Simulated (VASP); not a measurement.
VASP runs on HfN (rock salt) share one base input (PBE GGA, plane waves, VASP's PBE PAW potentials (set 64)) and change the settings named in each case.

### KPOINTS
```
Automatic mesh
0
Gamma
13 13 13
0 0 0
```

INCAR:
```
SYSTEM = HfN
PREC = Accurate
ENCUT = 520
EDIFF = 1E-6
NELM = 100
ALGO = Normal
LREAL = .FALSE.
LASPH = .TRUE.
ISMEAR = 1
SIGMA = 0.1
GGA = PE
LMAXMIX = 6
LWAVE = .FALSE.
LCHARG = .FALSE.
ISIF = 2
```

POSCAR:
```
HfN
3.172490
  0.0000000000   0.7171505663   0.6969181936
  0.7026720336   0.0000000000   0.6969181936
  0.7026720336   0.7171505663   0.0000000000
Hf N
1 1
Direct
  0.0000000000   0.0000000000   0.0000000000
  0.4955090000   0.5044910000   0.5044910000
```

POTCAR, in this order: Hf_pv N (PBE.64 set). Program: vasp_std.

| change | E(σ→0) (eV/atom) | pressure (GPa) | largest force (eV/Å) |
|---|---|---|---|
| base run | -10.8530 | 11.82 | 0.280 |
| GGA = PS | -11.4855 | 3.21 | 0.276 |
| IVDW = 12 | -11.2505 | 5.88 | 0.280 |
| GGA removed, LMIXTAU = .TRUE., METAGGA = R2SCAN | -29.1019 | … | … |
| GGA = 91 | -10.8685 | … | … |
| GGA = AM | -11.2442 | 2.05 | 0.272 |
| GGA removed, LMIXTAU = .TRUE., METAGGA = TPSS | -12.7648 | 10.45 | 0.296 |

### Question
Complete the blanks.

### Answer

- GGA = 91, pressure (GPa): 12.66
- GGA = 91, largest force (eV/Å): 0.282
- GGA removed, LMIXTAU = .TRUE., METAGGA = R2SCAN, pressure (GPa): 7.57
- GGA removed, LMIXTAU = .TRUE., METAGGA = R2SCAN, largest force (eV/Å): 0.278

Energies of different potentials or functionals have different zeros. Unless said otherwise, spin-orbit coupling is left out, though it shifts the bands of the heavy elements here.

Left out are runs that ran out of time, are held back, or changed the cell or the kind of run, fixed moments of cells without a moment, rows past the twelfth, gaps on odd meshes, pressures of charged cells and columns that move by less than the noise.

The compound is HfN in the rock salt structure. The cell was not relaxed at this level, it is distorted from the ideal structure. The electron count is odd and the run is not spin-polarised, which forces a metal.
